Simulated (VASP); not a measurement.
Level of theory: PBE GGA, VASP's PBE PAW potentials (set 64) (plane waves; VASP 6.6.1).

VASP ran on this input.

**INCAR**
```
NELMIN  =  4
LASPH  =  T   ! aspherical one-centre terms
EDIFFG  =  -0.03   ! ionic stop
IDIPOL  =  3
ENCUT  =  450
ISMEAR  =  0   ! Gaussian
GGA  =  PE   ! PBE
NELM  =  100   ! most electronic steps
SYSTEM  =  SrO(110) slab
PREC  =  Normal
DIPOL  =  0.5 0.5 0.5
ALGO  =  Normal   ! blocked Davidson
ISIF  =  2   ! forces and stress, cell fixed
SIGMA  =  0.05   ! width (eV)
LDIPOL  =  T
LWAVE  =  T
LCHARG  =  F
IBRION  =  2   ! conjugate gradients
NSW  =  50   ! most ionic steps
LREAL  =  F   ! projection in real space or not
LMAXMIX  =  4   ! l cut-off of mixed one-centre charges
EDIFF  =  1E-5   ! SCF stop (eV)
```

### KPOINTS
```
K-points
0
gamma
 6 4 1
```

### POSCAR
```
SrO(110) slab
1
    3.6806099520     0.0000000000    -0.0000000000
    0.0000000000     5.2051684990     0.0000000000
   -0.0000000000    -0.0000000000    26.1731336322
Sr O
6 6
Direct
  0.0000000000   0.0000000000   0.3242180000
  0.5000000000   0.5000000000   0.3945310000
  0.0000000000   0.0000000000   0.4648440000
  0.5000000000   0.5000000000   0.5351560000
  0.0000000000   0.0000000000   0.6054690000
  0.5000000000   0.5000000000   0.6757820000
  0.5000000000   0.0000000000   0.3945310000
  0.0000000000   0.5000000000   0.3242180000
  0.5000000000   0.0000000000   0.5351560000
  0.0000000000   0.5000000000   0.4648440000
  0.5000000000   0.0000000000   0.6757820000
  0.0000000000   0.5000000000   0.6054690000
```

POTCAR, in this order: Sr_sv O (PBE.64 set). Program: vasp_std.

The run wrote:

**OUTCAR**
```
 ion  position               nearest neighbor table
   1  0.000  0.000  0.324-   8 2.60   8 2.60   7 2.60   7 2.60   2 3.68   2 3.68   2 3.68   2 3.68
                             3 3.68
   2  0.500  0.500  0.395-   7 2.60   7 2.60  10 2.60   8 2.60   8 2.60  10 2.60   4 3.68   3 3.68
                             1 3.68   1 3.68   3 3.68   3 3.68   1 3.68   1 3.68   3 3.68
   3  0.000  0.000  0.465-   9 2.60   9 2.60  10 2.60  10 2.60   7 2.60   7 2.60   5 3.68   4 3.68
                             4 3.68   4 3.68   4 3.68   2 3.68   2 3.68   2 3.68   2 3.68   1 3.68
   4  0.500  0.500  0.535-  10 2.60  10 2.60   9 2.60   9 2.60  12 2.60  12 2.60   2 3.68   3 3.68
                             3 3.68   3 3.68   3 3.68   5 3.68   5 3.68   5 3.68   5 3.68   6 3.68
   5  0.000  0.000  0.605-  12 2.60  12 2.60   9 2.60  11 2.60   9 2.60  11 2.60   3 3.68   6 3.68
                             6 3.68   4 3.68   6 3.68   4 3.68   4 3.68   4 3.68   6 3.68
   6  0.500  0.500  0.676-  11 2.60  11 2.60  12 2.60  12 2.60   5 3.68   5 3.68   5 3.68   5 3.68
                             4 3.68
   7  0.500  0.000  0.395-   2 2.60   2 2.60   3 2.60   1 2.60   1 2.60   3 2.60
   8  0.000  0.500  0.324-   1 2.60   1 2.60   2 2.60   2 2.60
   9  0.500  0.000  0.535-   3 2.60   3 2.60   4 2.60   4 2.60   5 2.60   5 2.60
  10  0.000  0.500  0.465-   4 2.60   4 2.60   3 2.60   3 2.60   2 2.60   2 2.60
  11  0.500  0.000  0.676-   6 2.60   6 2.60   5 2.60   5 2.60
  12  0.000  0.500  0.605-   5 2.60   5 2.60   6 2.60   4 2.60   4 2.60   6 2.60
  LATTYP: Found a simple orthorhombic cell.
 ALAT       =     3.6806099520
 B/A-ratio  =     1.4142135589
 C/A-ratio  =     7.1110859269
 Subroutine PRICEL returns:
 Original cell was already a primitive cell.
 Subroutine GETGRP returns: Found  8 space group operations
The static configuration has the point symmetry C_2v.
 The point group associated with its full space group is D_2h.
The dynamic configuration has the point symmetry C_2v.
 Subroutine INISYM returns: Found  8 space group operations
 Subroutine IBZKPT returns following result:
 Found     12 irreducible k-points:

 Following reciprocal coordinates:
            Coordinates               Weight
  0.000000  0.000000  0.000000      1.000000
  0.166667  0.000000  0.000000      2.000000
  0.333333  0.000000  0.000000      2.000000
  0.500000  0.000000  0.000000      1.000000
  0.000000  0.250000  0.000000      2.000000
  0.166667  0.250000  0.000000      4.000000
  0.333333  0.250000  0.000000      4.000000
  0.500000  0.250000  0.000000      2.000000
  0.000000  0.500000  0.000000      1.000000
  0.166667  0.500000  0.000000      2.000000
  0.333333  0.500000  0.000000      2.000000
  0.500000  0.500000  0.000000      1.000000
   k-points           NKPTS =     12   k-points in BZ     NKDIM =     12   number of bands    NBANDS=     57
   number of dos      NEDOS =    301   number of ions     NIONS =     12
   total plane-waves  NPLWV =  78400
   dimension x,y,z NGX =    20 NGY =   28 NGZ =  140
   dimension x,y,z NGXF=    40 NGYF=   56 NGZF=  280
   ions per type =               6   6
   PREC   = normal    normal or accurate (medium, high low for compatibility)
   ISTART =      0    job   : 0-new  1-cont  2-samecut
   ICHARG =      2    charge: 1-file 2-atom 10-const
   ISPIN  =      1    spin polarized calculation?
   LNONCOLLINEAR =      F non collinear calculations
   LSORBIT =      F    spin-orbit coupling
   INIWAV =      1    electr: 0-lowe 1-rand  2-diag
   ENCUT  =  450.0 eV  33.07 Ry    5.75 a.u.   6.37  9.00 45.27*2*pi/ulx,y,z
   NELM   =    100;   NELMIN=  4; NELMDL= -5     # of ELM steps
   EDIFF  = 0.1E-04   stopping-criterion for ELM
   LREAL  =      F    real-space projection
   NLSPLINE    = F    spline interpolate recip. space projectors
   LMAXMIX     =    4 max onsite mixed and CHGCAR
   VOSKOWN=      0    Vosko Wilk Nusair interpolation
   EDIFFG = -.3E-01   stopping-criterion for IOM
   NSW    =     50    number of steps for IOM
   NBLOCK =      1;   KBLOCK =     50    inner block; outer block
   IBRION =      2    ionic relax: 0-MD 1-quasi-New 2-CG
   NFREE  =      1    steps in history (QN), initial steepest desc. (CG)
   ISIF   =      2    stress and relaxation
   ISYM   =      2    0-nonsym 1-usesym 2-fastsym
   TEIN   =    0.0    initial temperature
...
```

**OSZICAR**
```
...
       N       E                     dE             d eps       ncg     rms          rms(c)
DAV:   1    -0.683176216525E+02    0.10638E+01   -0.44481E+02  1368   0.899E+01    0.118E+01
DAV:   2    -0.697781847120E+02   -0.14606E+01   -0.17086E+01  1548   0.168E+01    0.636E+00
DAV:   3    -0.696082609137E+02    0.16992E+00   -0.16625E+00  2007   0.503E+00    0.454E+00
DAV:   4    -0.695872040728E+02    0.21057E-01   -0.24261E-01  1660   0.214E+00    0.143E+00
DAV:   5    -0.695791268254E+02    0.80772E-02   -0.10664E-01  1774   0.137E+00    0.715E-01
DAV:   6    -0.695794837338E+02   -0.35691E-03   -0.14695E-02  1696   0.551E-01    0.303E-01
DAV:   7    -0.695792431486E+02    0.24059E-03   -0.20629E-03  2007   0.184E-01    0.162E-01
DAV:   8    -0.695790678380E+02    0.17531E-03   -0.12797E-03  1887   0.166E-01    0.687E-02
DAV:   9    -0.695790883361E+02   -0.20498E-04   -0.24892E-04  1687   0.606E-02    0.275E-02
DAV:  10    -0.695790962733E+02   -0.79372E-05   -0.26732E-05  1167   0.216E-02
   3 F= -.69579096E+02 E0= -.69579096E+02  d E =-.409420E+00
       N       E                     dE             d eps       ncg     rms          rms(c)
DAV:   1    -0.695388740244E+02    0.40214E-01   -0.33287E+01  1368   0.248E+01    0.312E+00
DAV:   2    -0.696078383491E+02   -0.68964E-01   -0.83786E-01  1528   0.375E+00    0.211E+00
DAV:   3    -0.696024713542E+02    0.53670E-02   -0.48477E-02  2078   0.811E-01    0.889E-01
DAV:   4    -0.696016552984E+02    0.81606E-03   -0.10443E-02  1607   0.442E-01    0.203E-01
DAV:   5    -0.696017987686E+02   -0.14347E-03   -0.14278E-03  1566   0.150E-01    0.916E-02
DAV:   6    -0.696017822646E+02    0.16504E-04   -0.19240E-04  1951   0.566E-02    0.420E-02
DAV:   7    -0.696017829491E+02   -0.68446E-06   -0.73634E-05  1589   0.419E-02
   4 F= -.69601783E+02 E0= -.69601783E+02  d E =-.432107E+00
       N       E                     dE             d eps       ncg     rms          rms(c)
DAV:   1    -0.696014476281E+02    0.33464E-03   -0.55952E-01  1370   0.320E+00    0.404E-01
DAV:   2    -0.696025642992E+02   -0.11167E-02   -0.13399E-02  1587   0.473E-01    0.252E-01
DAV:   3    -0.696024922124E+02    0.72087E-04   -0.72449E-04  1967   0.101E-01    0.110E-01
DAV:   4    -0.696024876921E+02    0.45203E-05   -0.15294E-04  1646   0.576E-02    0.219E-02
DAV:   5    -0.696024892566E+02   -0.15645E-05   -0.26395E-05  1311   0.212E-02
   5 F= -.69602489E+02 E0= -.69602489E+02  d E =-.432813E+00
       N       E                     dE             d eps       ncg     rms          rms(c)
DAV:   1    -0.695977606029E+02    0.47271E-02   -0.29340E+01  1368   0.220E+01    0.237E+00
DAV:   2    -0.696539417904E+02   -0.56181E-01   -0.73238E-01  1651   0.341E+00    0.147E+00
DAV:   3    -0.696463648198E+02    0.75770E-02   -0.40862E-02  1903   0.860E-01    0.765E-01
DAV:   4    -0.696441737603E+02    0.21911E-02   -0.10941E-02  1759   0.604E-01    0.215E-01
DAV:   5    -0.696443104859E+02   -0.13673E-03   -0.41551E-03  1775   0.261E-01    0.118E-01
DAV:   6    -0.696443063956E+02    0.40903E-05   -0.50973E-04  1902   0.829E-02    0.907E-02
DAV:   7    -0.696442994845E+02    0.69111E-05   -0.15475E-04  1877   0.669E-02    0.287E-02
DAV:   8    -0.696443054614E+02   -0.59769E-05   -0.44361E-05  1471   0.263E-02
   6 F= -.69644305E+02 E0= -.69644305E+02  d E =-.418162E-01
       N       E                     dE             d eps       ncg     rms          rms(c)
DAV:   1    -0.696441253517E+02    0.17413E-03   -0.49794E-01  1406   0.288E+00    0.315E-01
DAV:   2    -0.696449921792E+02   -0.86683E-03   -0.11524E-02  1615   0.431E-01    0.197E-01
DAV:   3    -0.696448827834E+02    0.10940E-03   -0.53407E-04  2055   0.103E-01    0.899E-02
DAV:   4    -0.696448577296E+02    0.25054E-04   -0.17009E-04  1687   0.739E-02    0.254E-02
DAV:   5    -0.696448644918E+02   -0.67621E-05   -0.54124E-05  1608   0.298E-02
   7 F= -.69644864E+02 E0= -.69644864E+02  d E =-.423752E-01
       N       E                     dE             d eps       ncg     rms          rms(c)
DAV:   1    -0.696459710394E+02   -0.11133E-02   -0.61297E+00  1372   0.106E+01    0.734E-01
DAV:   2    -0.696580856368E+02   -0.12115E-01   -0.13786E-01  1540   0.151E+00    0.437E-01
DAV:   3    -0.696576990871E+02    0.38655E-03   -0.62170E-03  2071   0.289E-01    0.283E-01
DAV:   4    -0.696573438350E+02    0.35525E-03   -0.14866E-03  1535   0.198E-01    0.626E-02
DAV:   5    -0.696573613232E+02   -0.17488E-04   -0.36873E-04  1584   0.752E-02    0.339E-02
DAV:   6    -0.696573521431E+02    0.91802E-05   -0.28510E-05  1324   0.226E-02
   8 F= -.69657352E+02 E0= -.69657352E+02  d E =-.124877E-01
       N       E                     dE             d eps       ncg     rms          rms(c)
DAV:   1    -0.696388335483E+02    0.18528E-01   -0.13500E+01  1368   0.157E+01    0.112E+00
DAV:   2    -0.696658086453E+02   -0.26975E-01   -0.30776E-01  1512   0.226E+00    0.655E-01
DAV:   3    -0.696648595476E+02    0.94910E-03   -0.14058E-02  2094   0.439E-01    0.422E-01
DAV:   4    -0.696640573029E+02    0.80224E-03   -0.36053E-03  1623   0.307E-01    0.115E-01
DAV:   5    -0.696640796425E+02   -0.22340E-04   -0.92341E-04  1640   0.121E-01    0.536E-02
DAV:   6    -0.696640647518E+02    0.14891E-04   -0.65851E-05  1622   0.327E-02    0.313E-02
DAV:   7    -0.696640543905E+02    0.10361E-04   -0.27949E-05  1271   0.269E-02    0.896E-03
DAV:   8    -0.696640584221E+02   -0.40317E-05   -0.71929E-06   957   0.114E-02
   9 F= -.69664058E+02 E0= -.69664058E+02  d E =-.191939E-01
       N       E                     dE             d eps       ncg     rms          rms(c)
DAV:   1    -0.696636328519E+02    0.42154E-03   -0.24059E+00  1368   0.666E+00    0.425E-01
DAV:   2    -0.696677597777E+02   -0.41269E-02   -0.52273E-02  1638   0.940E-01    0.267E-01
DAV:   3    -0.696677931939E+02   -0.33416E-04   -0.32675E-03  2047   0.175E-01    0.170E-01
DAV:   4    -0.696677253504E+02    0.67843E-04   -0.26961E-04  1641   0.893E-02    0.621E-02
DAV:   5    -0.696677273242E+02   -0.19738E-05   -0.13487E-04  1735   0.533E-02    0.170E-02
DAV:   6    -0.696677275992E+02   -0.27505E-06   -0.20622E-05  1109   0.204E-02
  10 F= -.69667728E+02 E0= -.69667728E+02  d E =-.366918E-02
       N       E                     dE             d eps       ncg     rms          rms(c)
DAV:   1    -0.696671902337E+02    0.53709E-03   -0.54826E-01  1368   0.318E+00    0.204E-01
DAV:   2    -0.696681367504E+02   -0.94652E-03   -0.11991E-02  1602   0.450E-01    0.126E-01
DAV:   3    -0.696681447810E+02   -0.80305E-05   -0.76706E-04  2029   0.857E-02    0.805E-02
DAV:   4    -0.696681290877E+02    0.15693E-04   -0.59239E-05  1437   0.412E-02    0.310E-02
DAV:   5    -0.696681285230E+02    0.56471E-06   -0.30774E-05  1253   0.276E-02
  11 F= -.69668129E+02 E0= -.69668129E+02  d E =-.407010E-02
       N       E                     dE             d eps       ncg     rms          rms(c)
DAV:   1    -0.696681214745E+02    0.76131E-05   -0.45182E-03  1387   0.288E-01    0.178E-02
DAV:   2    -0.696681292264E+02   -0.77519E-05   -0.96558E-05  1616   0.406E-02    0.123E-02
DAV:   3    -0.696681290517E+02    0.17474E-06   -0.42384E-06   939   0.810E-03    0.813E-03
DAV:   4    -0.696681292881E+02   -0.23647E-06   -0.21454E-06   927   0.651E-03
  12 F= -.69668129E+02 E0= -.69668129E+02  d E =-.407087E-02
       N       E                     dE             d eps       ncg     rms          rms(c)
DAV:   1    -0.696681954990E+02   -0.66447E-04   -0.12546E-01  1368   0.147E+00    0.153E-01
DAV:   2    -0.696683775354E+02   -0.18204E-03   -0.31787E-03  1586   0.236E-01    0.105E-01
DAV:   3    -0.696683751734E+02    0.23620E-05   -0.30525E-04  1943   0.596E-02    0.584E-02
DAV:   4    -0.696683694529E+02    0.57205E-05   -0.33773E-05  1206   0.318E-02
  13 F= -.69668369E+02 E0= -.69668369E+02  d E =-.240165E-03
```

OUTCAR:
```
------------------------ aborting loop because EDIFF is reached ----------------------------------------
  FORCE on cell =-STRESS in cart. coord.  units (eV):
  Direction    XX          YY          ZZ          XY          YZ          ZX
  --------------------------------------------------------------------------------------
  Total        3.7482678     -8.1065552     -1.4551861      0.0000000      0.0000000      0.0000000
  in kB       11.9765266    -25.9021978     -4.6496345      0.0000000      0.0000000      0.0000000
  external PRESSURE =      -6.1917686 kB  Pullay stress =       0.0000000 kB
  volume of cell :      501.43
      direct lattice vectors                 reciprocal lattice vectors
     3.680609952  0.000000000  0.000000000     0.271694098  0.000000000  0.000000000
     0.000000000  5.205168499  0.000000000     0.000000000  0.192116739  0.000000000
     0.000000000  0.000000000 26.173133632     0.000000000  0.000000000  0.038207118
 POSITION                                       TOTAL-FORCE (eV/Angst)
 -----------------------------------------------------------------------------------
      0.00000      0.00000      8.56035         0.000000      0.000000      0.002587
      1.84030      2.60258     10.23769         0.000000      0.000000      0.000272
      0.00000      0.00000     12.19257         0.000000      0.000000      0.000684
      1.84030      2.60258     13.98056         0.000000      0.000000     -0.000684
      0.00000      0.00000     15.93544         0.000000      0.000000     -0.000272
      1.84030      2.60258     17.61278         0.000000      0.000000     -0.002587
      1.84030      0.00000     10.14345         0.000000      0.000000      0.026727
      0.00000      2.60258      8.67952         0.000000      0.000000      0.023625
      1.84030      0.00000     13.89664         0.000000      0.000000      0.003049
      0.00000      2.60258     12.27650         0.000000      0.000000     -0.003049
      1.84030      0.00000     17.49361         0.000000      0.000000     -0.023625
      0.00000      2.60258     16.02968         0.000000      0.000000     -0.026727
 -----------------------------------------------------------------------------------
    total drift:                                0.000000      0.000000      0.000000
  FREE ENERGIE OF THE ION-ELECTRON SYSTEM (eV)
  ---------------------------------------------------
  free  energy   TOTEN  =       -69.6683694529 eV

  energy  without entropy=      -69.6683694529  energy(sigma->0) =      -69.66836945

 reached required accuracy - stopping structural energy minimisation
```
(Selected blocks of OUTCAR.)

### CONTCAR
```
SrO(110) slab
   1.00000000000000
     3.6806099520000002    0.0000000000000000    0.0000000000000000
     0.0000000000000000    5.2051684990000000    0.0000000000000000
     0.0000000000000000    0.0000000000000000   26.1731336321999990
  Sr              O
     6     6
Direct
     0.0000000000000000    0.0000000000000000    0.3270663381589697
     0.5000000000000000    0.5000000000000000    0.3911527831159999
     0.0000000000000000    0.0000000000000000    0.4658430763592735
     0.5000000000000000    0.5000000000000000    0.5341569236407266
     0.0000000000000000    0.0000000000000000    0.6088472168839999
     0.5000000000000000    0.5000000000000000    0.6729336618410301
     0.5000000000000000    0.0000000000000000    0.3875521296126410
     0.0000000000000000    0.5000000000000000    0.3316194608282645
     0.5000000000000000    0.0000000000000000    0.5309504523156299
     0.0000000000000000    0.5000000000000000    0.4690495476843701
     0.5000000000000000    0.0000000000000000    0.6683805391717353
     0.0000000000000000    0.5000000000000000    0.6124478703873587
```

At this cut-off the stress carries a Pulay error, which pulls relaxed volumes low.

The cell is a thin slab with vacuum, built from SrO (rock salt): (110) face.
